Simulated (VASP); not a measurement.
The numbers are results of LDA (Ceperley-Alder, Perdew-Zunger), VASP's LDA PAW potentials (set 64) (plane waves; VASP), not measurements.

Input for VASP

KPOINTS:
```
Automatic mesh
0
Gamma
13 13 13
0 0 0
```

INCAR:
```
! general
SYSTEM =TaC
PREC   =Accurate
ENCUT  =520
LREAL  =.FALSE.
LASPH  =.TRUE.

! electronic loop
EDIFF  =1E-6
NELM   =100
ALGO   =Normal
LMAXMIX=6

! smearing
ISMEAR =1
SIGMA  =0.1

! ions
IBRION =2
NSW    =60
ISIF   =3
EDIFFG =-0.01

! output
LWAVE  =.FALSE.
LCHARG =.FALSE.
```

File POSCAR:
```
TaC
1
    0.0000000000     2.2107256226     2.2107256226
    2.2107256226    -0.0000000000     2.2107256226
    2.2107256226     2.2107256226    -0.0000000000
Ta C
1 1
Direct
  1.0000000000   0.0000000000   0.0000000000
  0.5000000000   0.5000000000   0.5000000000
```

POTCAR, in this order: Ta_pv C (LDA.64 set). Program: vasp_std.

Unless said otherwise, spin-orbit coupling is left out, though it shifts the bands of the heavy elements here.

Problem. Predict the energy per atom (σ→0), band gap (on the k-mesh).

Solution. 
```yaml
energy per atom (σ→0): -12.147 eV/atom
band gap (on the k-mesh): none (metal, semimetal or under 0.01 eV)
```

### OSZICAR
```
...
DAV:   6    -0.244054344531E+02    0.33788E+01   -0.16291E+01  2015   0.321E+01    0.101E+01
DAV:   7    -0.243283572006E+02    0.77077E-01   -0.34755E-01  2021   0.529E+00    0.601E+00
DAV:   8    -0.242954032956E+02    0.32954E-01   -0.69228E-02  1970   0.231E+00    0.344E-01
DAV:   9    -0.242941203707E+02    0.12829E-02   -0.85240E-03  2130   0.592E-01    0.148E-01
DAV:  10    -0.242939349393E+02    0.18543E-03   -0.11201E-03  2111   0.340E-01    0.286E-02
DAV:  11    -0.242939207415E+02    0.14198E-04   -0.68312E-05  2097   0.801E-02    0.135E-02
DAV:  12    -0.242939208522E+02   -0.11071E-06   -0.22020E-06  1815   0.172E-02
   1 F= -.24293921E+02 E0= -.24293780E+02  d E =-.242939E+02
```

The structure comes from a computed database's TaC entry (Fm-3m); how it stands against other phases isn't given here. It was relaxed first. The start is the result of an earlier pass. The electron count is odd and the run is not spin-polarised, which forces a metal.
